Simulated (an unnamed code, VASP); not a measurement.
**Two plane-wave programs on NbSeS**

```
Nb S Se
1.0
     3.39071    0.00000    0.00000
    -1.69535    2.93644    0.00000
     0.00000    0.00000   32.00000
Nb S Se
1 1 1
Direct
  0.00000 0.00000 0.50225
  0.33333 0.66667 0.54932
  0.66667 0.33333 0.44844
```

The cell was built by a generator and needn't be a form met in nature.

Alike in both runs: functional PBE; dispersion D3(BJ); k mesh 15 × 15 × 1; occupations gaussian, width 0.1 eV; no spin polarisation.

The unnamed code relaxed the structure, and its values are those at the end. VASP's run is a single point on that final structure, the one shown.

|  | VASP | unnamed code |
| --- | --- | --- |
| version | VASP 6.6.1 | unnamed code |
| potentials or method | VASP PAW PBE potentials, release 64 (Nb_sv, S, Se) | scalar-relativistic, plane waves, PAW |
| plane-wave cutoff (eV) | 520 | 420 |
| valence electrons in the cell | 25 | 35 |

|  | VASP | unnamed code | unnamed code less VASP |
| --- | --- | --- | --- |
| gap on the k mesh at the Fermi level (eV) | none | none | - |
| rms of the force components (eV/Å) | 0.013 | 0.000 | -0.0127 |
| work function, face that differs most (eV) | 5.27 | 5.29 | +0.023 |

A gap of «none» marks a metal or a gap that the smearing closes. The functional is the same, so the differences come from potentials, cutoffs and numerics. The two sets of potentials don't hold the same shells in valence.
